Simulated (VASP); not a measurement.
Computed with HSE06 screened hybrid, VASP's PBE PAW potentials (set 64) (plane waves; VASP).

A VASP calculation is set up with these files.

**POSCAR**
```
SbSi62
1
   10.9370747000     0.0000000000     0.0000000000
    0.0000000000    10.9370747000     0.0000000000
    0.0000000000     0.0000000000    10.9370747000
Si Sb
62 1
Direct
  0.4993122857   0.9999033606   0.9997640082
  0.6246577906   0.1265987263   0.1264457456
  0.7489602304   0.2510921557   0.0011344436
  0.8731069267   0.3757339395   0.1265958237
  0.7489799747   0.0012441729   0.2509294656
  0.8731898026   0.1267438263   0.3754083957
  0.9994712709   0.0003690795   0.0001617343
  0.1231335207   0.1261744131   0.1258825407
  0.2490513854   0.2494085518   0.0006637361
  0.3739773583   0.3770242634   0.1252120124
  0.4996610736   0.5004693736   0.0000483461
  0.6231455170   0.6263847140   0.1249765758
  0.7504668373   0.7507303482   0.0004594829
  0.8741268730   0.8764127609   0.1257132534
  0.2490304927   0.0009757271   0.2492385467
  0.3738795501   0.1253495476   0.3769818513
  0.4929215707   0.2471614750   0.2471483815
  0.7515207243   0.5065066118   0.2476571995
  0.8745532466   0.6260066107   0.3763896845
  0.4995461712   0.0000822660   0.5003399605
  0.6231208683   0.1249695777   0.6262018972
  0.7515123244   0.2475695422   0.5062819343
  0.8743846196   0.3764565090   0.6258208261
  0.7504241426   0.0004765317   0.7505617059
  0.8739869635   0.1258603971   0.8762791725
  0.9997830546   0.5003601265   0.9997391834
  0.1231084354   0.6259415803   0.1245071677
  0.2493763293   0.7503872288   0.0001422863
  0.3738690206   0.8767723996   0.1246262818
  0.9983640863   0.2513725189   0.2511595026
  0.1241588891   0.3754181686   0.3752891285
  0.2472807853   0.5006848317   0.2489613124
  0.3731391961   0.6269232123   0.3686493560
  0.4992924550   0.7526632553   0.2489784719
  0.6246058167   0.8757726469   0.3752677613
  0.9997425570   0.9999029922   0.5001667422
  0.1230441367   0.1245986744   0.6258572964
  0.2471900898   0.2491285744   0.5006028938
  0.3731815570   0.3687711909   0.6267796991
  0.6310636272   0.6269768857   0.6268705301
  0.7508405307   0.7523635138   0.5003506869
  0.8753088711   0.8764766485   0.6257922743
  0.2493865825   0.0001755630   0.7502651230
  0.3738510696   0.1246907500   0.8765854739
  0.4993235161   0.2490365270   0.7525786008
  0.6246368842   0.3753799535   0.8756938846
  0.7508631264   0.5004920429   0.7523408560
  0.8753221703   0.6259656558   0.8764157558
  0.9992436192   0.7507773074   0.2493905952
  0.1256423897   0.8745695542   0.3748530963
  0.9992104006   0.5000457364   0.4999923422
  0.1241720144   0.6249723975   0.6248497234
  0.2508071822   0.7487435962   0.5012849740
  0.3745596954   0.8753202560   0.6250888749
  0.9990489395   0.2494657705   0.7506847111
  0.1255928586   0.3751409181   0.8743179008
  0.2509012213   0.5014817967   0.7486535979
  0.3745802957   0.6251900801   0.8753402891
  0.4982993737   0.7489363413   0.7489160941
  0.6251078188   0.8744477701   0.8743621731
  0.9997823567   0.7503650075   0.7502808243
  0.1246894470   0.8753168452   0.8751834026
  0.5304290791   0.4693291997   0.4692794080
```

**INCAR**
```
SYSTEM = SbSi62
PREC = Normal; ENCUT = 400; LREAL = Auto
LASPH = .TRUE.; ISYM = 0; NELECT = 252.0
EDIFF = 1E-5; NELM = 50; NELMIN = 4
ALGO = Normal; LMAXMIX = 4
ISMEAR = 0; SIGMA = 0.05
GGA = PE; LHFCALC = .TRUE.; AEXX = 0.25
HFSCREEN = 0.2; PRECFOCK = Fast
ISPIN = 2; MAGMOM = 63*0.0317; NUPDOWN = 2
ISIF = 0
LWAVE = .FALSE.; LCHARG = .FALSE.; LORBIT = 10
```

File KPOINTS:
```
Automatic mesh
0
Gamma
1 1 1
0 0 0
```

POTCAR, in this order: Si Sb (PBE.64 set). Program: vasp_gam. Read from the step before: WAVECAR.

The cell is charged, with a uniform compensating background. NUPDOWN holds it in a triplet, which need not be the ground state: a singlet may lie lower. The supercell is sampled at Γ alone, which is coarse: total energies, pressure and levels can be off, energies of defects by several tenths of an eV.

Problem. Predict the energy per atom (σ→0) and the largest force.

Solution. 
```
Item                           Result
---------------------  --------------
energy per atom (σ→0)  -6.225 eV/atom
largest force              0.587 eV/Å
```

File OSZICAR:
```
...
DAV:   8    -0.392167537044E+03   -0.15379E-03   -0.10132E-03   728   0.321E-02    0.713E-01
DAV:   9    -0.392167642583E+03   -0.10554E-03   -0.58029E-04   720   0.256E-02    0.416E-01
DAV:  10    -0.392167717559E+03   -0.74976E-04   -0.32553E-04   704   0.190E-02    0.241E-01
DAV:  11    -0.392167764089E+03   -0.46530E-04   -0.17156E-04   672   0.129E-02    0.140E-01
DAV:  12    -0.392167791489E+03   -0.27400E-04   -0.94918E-05   584   0.922E-03    0.821E-02
DAV:  13    -0.392167807651E+03   -0.16162E-04   -0.55559E-05   552   0.719E-03    0.481E-02
DAV:  14    -0.392167817185E+03   -0.95338E-05   -0.31978E-05   440   0.563E-03
   1 F= -.39216782E+03 E0= -.39216782E+03  d E =-.118475E-07  mag=     2.0000
```

The cell is a supercell with a defect, built from Si (diamond): Sb_Si-vac_Si, charge +1. The cell's shape comes from a PBE relaxation.
